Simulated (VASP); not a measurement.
# LiIrF5 (a cell with a defect) in VASP: notebook, part 2 of 2

VASP 6.6.1.

## Step 3: Single point, PBE+U

Contents of INCAR:

```
SYSTEM = LiIrF5
PREC = Accurate
ENCUT = 520
EDIFF = 1E-6
ISMEAR = -1
SIGMA = 0.05
LREAL = .False.
LASPH = .True.
NELM = 150
ALGO = Normal
ISIF = 2
LWAVE = .False.
LCHARG = .False.
LMAXMIX = 4
LDAU = .True.
LDAUTYPE = 2
LDAUL = -1 2 -1
LDAUU = 0 5 0
LDAUJ = 0 0 0
LDAUPRINT = 1
GGA = PE
NBANDS = 32
```

Contents of KPOINTS:

```
Automatic mesh
0
Gamma
  4 4 3
  0 0 0
```

Contents of POSCAR:

```
LiIrF5
1.0
    2.5795800000      4.4135230000     -0.0034800000
   -2.5988240000      4.4246330000      0.0159470000
   -2.6098420000      1.4850370000      4.5837180000
Li Ir F
1 1 5
Direct
    0.4645411389     -0.0110880194      0.4387644318
    0.9982200807      0.9664397151      0.0048676624
    0.2628551460      0.1464846507      0.8045199869
    0.5976740105      0.4314318160      0.7765843934
    0.7044367561      0.8734804880      0.2509140062
    0.3832201801      0.4927533925      0.2821438116
    0.0523705541      0.1909407331      0.1659727578
```

Potentials or basis: VASP PAW PBE potentials, release 64 (Li_sv, Ir, F).

Started as:

```
> cat potpaw_PBE.64/Li_sv/POTCAR potpaw_PBE.64/Ir/POTCAR potpaw_PBE.64/F/POTCAR > POTCAR
> mpirun -np 1 vasp_std > vasp.out
```

OUTCAR:

```text
SYSTEM = LiIrF5
   PREC = Accurate
   ENCUT = 520
   EDIFF = 1E-6
   ISMEAR = -1
   LREAL = .False.
   LASPH = .True.
   NELM = 150
   ISIF = 2
   GGA = PE

 ion  position               nearest neighbor table
   1  0.465  0.989  0.439-   5 1.67   7 2.02   6 2.10
   2  0.998  0.966  0.005-   7 1.86   4 1.95   6 1.96   3 2.04   5 2.10
   3  0.263  0.146  0.805-   2 2.04
   4  0.598  0.431  0.777-   2 1.95
   5  0.704  0.873  0.251-   1 1.67   2 2.10
   6  0.383  0.493  0.282-   2 1.96   1 2.10
   7  0.052  0.191  0.166-   2 1.86   1 2.02

  LATTYP: Found a triclinic cell.
 ALAT       =     5.1784523583
 B/A-ratio  =     0.9909185548
 C/A-ratio  =     1.0506688391
 COS(alpha) =     0.0028964880
 COS(beta)  =     0.4683566377
 COS(gamma) =     0.5083095887

  Lattice vectors:

 A1 = (  -5.1784040000,   0.0111100000,   0.0194270000)
 A2 = (  -2.5988240000,   4.4246330000,   0.0159470000)
 A3 = (  -2.5685620000,  -1.4739270000,  -4.5642910000)

Analysis of symmetry for initial positions (statically):
=====================================================================
 Subroutine PRICEL returns:
 Original cell was already a primitive cell.

 Routine SETGRP: Setting up the symmetry group for a
 triclinic supercell.

 Subroutine GETGRP returns: Found  1 space group operations
 (whereof  1 operations were pure point group operations)
 out of a pool of  2 trial point group operations.

The static configuration has the point symmetry C_1 .

[... 191 lines left out ...]
  o =  0.7214  v =  0.0000  0.0000  0.0000  0.0000  0.0000 -0.4180 -0.3650  0.7500  0.1348 -0.3338      0.0000  0.0000  0.0000  0.0000  0.0000  0.0000  0.0000  0.0000  0.0000  0.0000
  o =  1.0008  v = -0.0418 -0.1870 -0.4977  0.5576 -0.6362  0.0000  0.0000  0.0000  0.0000  0.0000      0.0000  0.0000  0.0000  0.0000  0.0000  0.0000  0.0000  0.0000  0.0000  0.0000
  o =  1.0008  v =  0.0000  0.0000  0.0000  0.0000  0.0000 -0.0418 -0.1870 -0.4977  0.5576 -0.6362      0.0000  0.0000  0.0000  0.0000  0.0000  0.0000  0.0000  0.0000  0.0000  0.0000
  o =  1.0149  v =  0.0000  0.0000  0.0000  0.0000  0.0000  0.5648  0.5881  0.4003  0.1530 -0.3891      0.0000  0.0000  0.0000  0.0000  0.0000  0.0000  0.0000  0.0000  0.0000  0.0000
  o =  1.0149  v =  0.5648  0.5881  0.4003  0.1530 -0.3891  0.0000  0.0000  0.0000  0.0000  0.0000      0.0000  0.0000  0.0000  0.0000  0.0000  0.0000  0.0000  0.0000  0.0000  0.0000

 number of electron      47.0000004 magnetization

 Free energy of the ion-electron system (eV)
  ---------------------------------------------------
  ext. energy  EPLUGINS =         0.00000000
  ---------------------------------------------------
  free energy    TOTEN  =       -26.53901654 eV

  energy without entropy =      -26.48281930  energy(sigma->0) =      -26.51091792

 E-fermi :  -1.6877     XC(G=0):  -8.4216

 val. band max:       -1.7087427835   @ k =   0.0000   0.2500   0.0000
 cond. band min:      -1.6811813504   @ k =   0.2500   0.2500   0.0000
 fundamental gap:      0.0275614331
 Fermi energy:        -1.6877376326

 k-point     1 :       0.0000    0.0000    0.0000
  band No.  band energies     occupation
      1     -44.5083      2.00000
      2     -23.9130      2.00000
      3     -23.3897      2.00000
      4     -22.9448      2.00000
      5     -22.7880      2.00000
      6     -22.5272      2.00000
[... 829 lines left out ...]
     31      10.5828      0.00000
     32      11.7793      0.00000

 [... further k-points ...]

------------------------ aborting loop because EDIFF is reached ----------------------------------------

  FORCE on cell =-STRESS in cart. coord.  units (eV):
  Direction    XX          YY          ZZ          XY          YZ          ZX
  --------------------------------------------------------------------------------------
  -------------------------------------------------------------------------------------
  Total       -2.3815224     -3.0410472      0.3898101     -2.3928648      3.9624378     -1.0743975
  in kB      -36.4709861    -46.5710454      5.9696098    -36.6446843     60.6813568    -16.4534824
  external PRESSURE =     -25.6908072 kB  Pullay stress =       0.0000000 kB

 VOLUME and BASIS-vectors are now :
 -----------------------------------------------------------------------------
  energy-cutoff  :      520.00
  volume of cell :      104.62
      direct lattice vectors                 reciprocal lattice vectors
     2.579580000  4.413523000 -0.003480000     0.193628811  0.113463717  0.073486804
    -2.598824000  4.424633000  0.015947000    -0.193417808  0.112931584 -0.146714414
    -2.609842000  1.485037000  4.583718000     0.000819916 -0.000306752  0.218729727

 POSITION                                       TOTAL-FORCE (eV/Angst)
 -----------------------------------------------------------------------------------
     -2.51679      7.07742      2.02533        -0.937980     -0.274333      0.411241
      0.05068      8.68904      0.03425        -0.972637      0.739379      0.622329
     -1.80230      3.00300      3.68911         0.298127     -2.453223     -0.377887
     -1.60623      5.70003      3.56444         0.511707      0.314016     -0.565393
     -1.10772      7.34650      1.16160         2.566045      1.181063     -1.034354
     -1.02838      4.29060      1.29979        -0.400598     -0.500808     -0.609283
     -0.79429      1.32246      0.76363        -1.064665      0.993907      1.553346
 -----------------------------------------------------------------------------------
    total drift:                                0.000167      0.001021     -0.000114

  FREE ENERGIE OF THE ION-ELECTRON SYSTEM (eV)
  ---------------------------------------------------
  free  energy   TOTEN  =       -26.5390165445 eV

  energy  without entropy=      -26.4828193033  energy(sigma->0) =      -26.51091792
```

OSZICAR:

```text
N       E                     dE             d eps       ncg     rms          rms(c)
DAV:   1     0.433401581743E+03    0.43340E+03   -0.23944E+04  1664   0.142E+03
DAV:   2     0.693755988380E+01   -0.42646E+03   -0.40277E+03  1760   0.372E+02
DAV:   3    -0.299469023816E+02   -0.36884E+02   -0.36214E+02  2136   0.117E+02
[... 14 lines left out ...]
DAV:  18    -0.265389984432E+02   -0.35657E-04   -0.23535E-04  1968   0.706E-02    0.320E-02
DAV:  19    -0.265390117593E+02   -0.13316E-04   -0.13811E-04  1768   0.512E-02    0.170E-02
DAV:  20    -0.265390141607E+02   -0.24014E-05   -0.95600E-06  2024   0.224E-02    0.988E-03
DAV:  21    -0.265390159284E+02   -0.17677E-05   -0.13175E-05  1808   0.192E-02    0.582E-03
DAV:  22    -0.265390165445E+02   -0.61609E-06   -0.39693E-06  1648   0.104E-02
   1 F= -.26539017E+02 E0= -.26510918E+02  d E =-.561972E-01
```

stdout:

```text
POSCAR found type information on POSCAR LiIrF
 POSCAR found :  3 types and       7 ions
 scaLAPACK will be used
 LDA part: xc-table for (Slater+PW92), standard interpolation
 POSCAR, INCAR and KPOINTS ok, starting setup
 FFT: planning ... GRIDC
 FFT: planning ... GRID_SOFT
 FFT: planning ... GRID
 WAVECAR not read
 entering main loop
```

Run time: 1.7 min. Hardware: 1 thread of Intel Xeon Platinum 8488C (Sapphire Rapids), shared host; peak memory 0.28 GiB.

What came out:

```yaml
Free_energy: -26.5390 eV
Largest_force: 3.008 eV/Å
Band_gap_on_the_k_mesh: none (metal or under the smearing width)
```

Forces on the atoms (eV/Å):
```
Li  -0.938 -0.274  0.411
Ir  -0.973  0.739  0.622
F    0.298 -2.453 -0.378
F    0.512  0.314 -0.565
F    2.566  1.181 -1.034
F   -0.401 -0.501 -0.609
F   -1.065  0.994  1.553
```

Levels at points of the mesh, in eV from the Fermi level:
| k point | band 20 | band 21 | band 22 | band 23 | band 24 | band 25 | band 26 | band 27 |
| --- | --- | --- | --- | --- | --- | --- | --- | --- |
| (0.00, 0.00, 0.00) | -1.55 | -1.34 | -1.08 | -0.81 | -0.10 | 2.13 | 3.54 | 4.93 |
| (0.50, 0.00, 0.00) | -1.49 | -1.44 | -0.93 | -0.51 | -0.03 | 2.01 | 3.45 | 6.64 |
| (0.00, 0.50, 0.00) | -1.66 | -1.38 | -1.12 | -0.61 | 0.08 | 2.41 | 3.40 | 6.77 |
| (0.50, 0.50, 0.00) | -1.62 | -1.46 | -0.97 | -0.82 | 0.10 | 2.41 | 3.54 | 5.95 |

Eigenvalues of the final occupation matrices:
```csv
site,spin,trace,eigenvalues
site 2 d,1,3.51,0.36 0.41 0.72 1.00 1.01
site 2 d,2,3.51,0.36 0.41 0.72 1.00 1.01
```

Caveat: the k mesh is coarse (spacing up to 0.46 Å⁻¹), so the values aren't converged; the cutoff is under 1.25 times the usual one of these potentials, so pressure, stress and relaxed cells hold a basis-set (Pulay) error; an odd number of electrons without spin polarisation forces a metal; a magnetic or distorted state may lie lower; U without spin polarisation on a metal has little footing. Spin-orbit coupling is left out, which matters for the levels of Ir.

## Step 4: Single point, PBE+U

Contents of INCAR:

```
  ALGO = Normal
  EDIFF = 1E-6
  ENCUT = 520
  GGA = PE
  ISIF = 2
  ISMEAR = -1
  LASPH = T
  LCHARG = F
  LDAU = T
  LDAUJ = 0 0 0
  LDAUL = -1 2 -1
  LDAUPRINT = 1
  LDAUTYPE = 2
  LDAUU = 0 5 0
  LMAXMIX = 4
  LREAL = F
  LWAVE = F
  NBANDS = 32
  NELM = 150
  PREC = Accurate
  SIGMA = 0.05
```

Contents of KPOINTS:

```
k-points
0
Gamma
  4 4 3
```

Contents of POSCAR:

```
LiIrF5
1.0
    2.5795800000      4.4135230000     -0.0034800000
   -2.5988240000      4.4246330000      0.0159470000
   -2.6098420000      1.4850370000      4.5837180000
Li Ir F
1 1 5
Direct
    0.4169525520     -0.0139777735      0.4349015141
    1.0019940398      0.9685120594      0.0084953039
    0.2582262959      0.1328850251      0.8162852754
    0.5990045062      0.4184310633      0.7732392821
    0.7133705585      0.8670819960      0.2189703147
    0.3812784777      0.4883868116      0.2890569500
    0.0278758382      0.2083942467      0.1472928188
```

Potentials or basis: VASP PAW PBE potentials, release 64 (Li_sv, Ir, F).

Started as:

```
> cat potpaw_PBE.64/Li_sv/POTCAR potpaw_PBE.64/Ir/POTCAR potpaw_PBE.64/F/POTCAR > POTCAR
> mpirun -np 1 vasp_std > vasp.out
```

OUTCAR:

```text
EDIFF = 1E-6
   ENCUT = 520
   GGA = PE
   ISIF = 2
   ISMEAR = -1
   LASPH = T
   LREAL = F
   NELM = 150
   PREC = Accurate

 ion  position               nearest neighbor table
   1  0.417  0.986  0.435-   7 1.94   5 1.97   6 2.21   4 2.23
   2  0.002  0.969  0.008-   7 1.78   4 1.93   3 1.95   6 1.97   5 1.99
   3  0.258  0.133  0.816-   2 1.95
   4  0.599  0.418  0.773-   2 1.93   1 2.23
   5  0.713  0.867  0.219-   1 1.97   2 1.99
   6  0.381  0.488  0.289-   2 1.97   1 2.21
   7  0.028  0.208  0.147-   2 1.78   1 1.94

  LATTYP: Found a triclinic cell.
 ALAT       =     5.1784523583
 B/A-ratio  =     0.9909185548
 C/A-ratio  =     1.0506688391
 COS(alpha) =     0.0028964880
 COS(beta)  =     0.4683566377
 COS(gamma) =     0.5083095887

  Lattice vectors:

 A1 = (  -5.1784040000,   0.0111100000,   0.0194270000)
 A2 = (  -2.5988240000,   4.4246330000,   0.0159470000)
 A3 = (  -2.5685620000,  -1.4739270000,  -4.5642910000)

Analysis of symmetry for initial positions (statically):
=====================================================================
 Subroutine PRICEL returns:
 Original cell was already a primitive cell.

 Routine SETGRP: Setting up the symmetry group for a
 triclinic supercell.

 Subroutine GETGRP returns: Found  1 space group operations
[... 194 lines left out ...]
  o =  0.4361  v = -0.2194  0.2983  0.1465  0.7603  0.5131  0.0000  0.0000  0.0000  0.0000  0.0000      0.0000  0.0000  0.0000  0.0000  0.0000  0.0000  0.0000  0.0000  0.0000  0.0000
  o =  0.7143  v = -0.4557 -0.4379  0.7357  0.0582 -0.2366  0.0000  0.0000  0.0000  0.0000  0.0000      0.0000  0.0000  0.0000  0.0000  0.0000  0.0000  0.0000  0.0000  0.0000  0.0000
  o =  0.7143  v =  0.0000  0.0000  0.0000  0.0000  0.0000 -0.4557 -0.4379  0.7357  0.0582 -0.2366      0.0000  0.0000  0.0000  0.0000  0.0000  0.0000  0.0000  0.0000  0.0000  0.0000
  o =  1.0183  v = -0.2207 -0.3568 -0.5510  0.5200 -0.5000  0.0000  0.0000  0.0000  0.0000  0.0000      0.0000  0.0000  0.0000  0.0000  0.0000  0.0000  0.0000  0.0000  0.0000  0.0000
  o =  1.0183  v =  0.0000  0.0000  0.0000  0.0000  0.0000 -0.2207 -0.3568 -0.5510  0.5200 -0.5000      0.0000  0.0000  0.0000  0.0000  0.0000  0.0000  0.0000  0.0000  0.0000  0.0000
  o =  1.0273  v =  0.0000  0.0000  0.0000  0.0000  0.0000  0.4091  0.5073  0.3331  0.2754 -0.6232      0.0000  0.0000  0.0000  0.0000  0.0000  0.0000  0.0000  0.0000  0.0000  0.0000
  o =  1.0273  v =  0.4091  0.5073  0.3331  0.2754 -0.6232  0.0000  0.0000  0.0000  0.0000  0.0000      0.0000  0.0000  0.0000  0.0000  0.0000  0.0000  0.0000  0.0000  0.0000  0.0000

 number of electron      46.9999996 magnetization

 Free energy of the ion-electron system (eV)
  ---------------------------------------------------
  ext. energy  EPLUGINS =         0.00000000
  ---------------------------------------------------
  free energy    TOTEN  =       -26.62141217 eV

  energy without entropy =      -26.56770072  energy(sigma->0) =      -26.59455645

 E-fermi :  -1.2411     XC(G=0):  -8.3703

 val. band max:       -1.2529684996   @ k =   0.5000   0.2500   0.3333
 cond. band min:      -1.2367068145   @ k =  -0.2500   0.2500   0.0000
 fundamental gap:      0.0162616851
 Fermi energy:        -1.2410865830

 k-point     1 :       0.0000    0.0000    0.0000
  band No.  band energies     occupation
      1     -44.9896      2.00000
      2     -24.4096      2.00000
      3     -23.3283      2.00000
      4     -22.9917      2.00000
      5     -22.7443      2.00000
      6     -22.6078      2.00000
[... 829 lines left out ...]
     31      10.2313      0.00000
     32      11.9379      0.00000

 [... further k-points ...]

------------------------ aborting loop because EDIFF is reached ----------------------------------------

  FORCE on cell =-STRESS in cart. coord.  units (eV):
  Direction    XX          YY          ZZ          XY          YZ          ZX
  --------------------------------------------------------------------------------------
  -------------------------------------------------------------------------------------
  Total       -0.4859735      3.1067226      2.4622105     -3.4378968      4.3913618     -2.0866395
  in kB       -7.4422701     47.5768079     37.7066541    -52.6484594     67.2499623    -31.9551057
  external PRESSURE =      25.9470640 kB  Pullay stress =       0.0000000 kB

 VOLUME and BASIS-vectors are now :
 -----------------------------------------------------------------------------
  energy-cutoff  :      520.00
  volume of cell :      104.62
      direct lattice vectors                 reciprocal lattice vectors
     2.579580000  4.413523000 -0.003480000     0.193628811  0.113463717  0.073486804
    -2.598824000  4.424633000  0.015947000    -0.193417808  0.112931584 -0.146714414
    -2.609842000  1.485037000  4.583718000     0.000819916 -0.000306752  0.218729727

 POSITION                                       TOTAL-FORCE (eV/Angst)
 -----------------------------------------------------------------------------------
     -2.62196      6.84886      2.00774         0.153127      0.246473      0.014302
     -2.53402      4.30673      0.05438         1.224585     -2.942992     -0.545688
     -1.80960      2.93987      3.74284         0.724867     -1.413103     -0.994300
     -1.56028      5.64341      3.54890        -0.059202      0.541735     -1.008516
     -0.98467      7.31018      1.01504         1.084814      0.483657      0.335124
     -1.04009      4.27297      1.33142        -0.388712     -0.452608     -0.624385
     -0.85408      1.26383      0.67837        -2.739477      3.536837      2.823463
 -----------------------------------------------------------------------------------
    total drift:                               -0.000896      0.000789     -0.000857

  FREE ENERGIE OF THE ION-ELECTRON SYSTEM (eV)
  ---------------------------------------------------
  free  energy   TOTEN  =       -26.6214121730 eV

  energy  without entropy=      -26.5677007198  energy(sigma->0) =      -26.59455645
```

Wall time 2.1 min (1 thread of Intel Xeon Platinum 8488C (Sapphire Rapids), shared host); peak memory 0.27 GiB.

What came out:

```
Free energy            : -26.6214 eV
Largest force          : 5.290 eV/Å
Band gap on the k mesh : none (metal or under the smearing width)
```

Forces on the atoms (eV/Å):
```
Li   0.153  0.246  0.014
Ir   1.225 -2.943 -0.546
F    0.725 -1.413 -0.994
F   -0.059  0.542 -1.009
F    1.085  0.484  0.335
F   -0.389 -0.453 -0.624
F   -2.739  3.537  2.823
```

Levels at points of the mesh, in eV from the Fermi level:
| k point | band 19 | band 20 | band 21 | band 22 | band 23 | band 24 | band 25 | band 26 | band 27 | band 28 |
| --- | --- | --- | --- | --- | --- | --- | --- | --- | --- | --- |
| (0.00, 0.00, 0.00) | -2.05 | -1.93 | -1.80 | -1.06 | -1.01 | -0.11 | 2.24 | 4.02 | 4.80 | 10.27 |
| (0.50, 0.00, 0.00) | -2.33 | -2.09 | -1.79 | -1.02 | -0.60 | -0.03 | 2.11 | 3.89 | 6.67 | 8.23 |
| (0.00, 0.50, 0.00) | -2.24 | -2.14 | -1.94 | -1.08 | -0.72 | 0.01 | 2.53 | 3.86 | 6.86 | 8.77 |
| (0.50, 0.50, 0.00) | -2.08 | -1.95 | -1.91 | -1.04 | -1.03 | 0.16 | 2.60 | 3.81 | 6.08 | 8.16 |

Eigenvalues of the final occupation matrices:
```csv
site,spin,trace,eigenvalues
site 2 d,1,3.61,0.42 0.44 0.71 1.02 1.03
site 2 d,2,3.61,0.42 0.44 0.71 1.02 1.03
```

Caveat: the k mesh is coarse (spacing up to 0.46 Å⁻¹), so the values aren't converged; the cutoff is under 1.25 times the usual one of these potentials, so pressure, stress and relaxed cells hold a basis-set (Pulay) error; an odd number of electrons without spin polarisation forces a metal; a magnetic or distorted state may lie lower; U without spin polarisation on a metal has little footing.
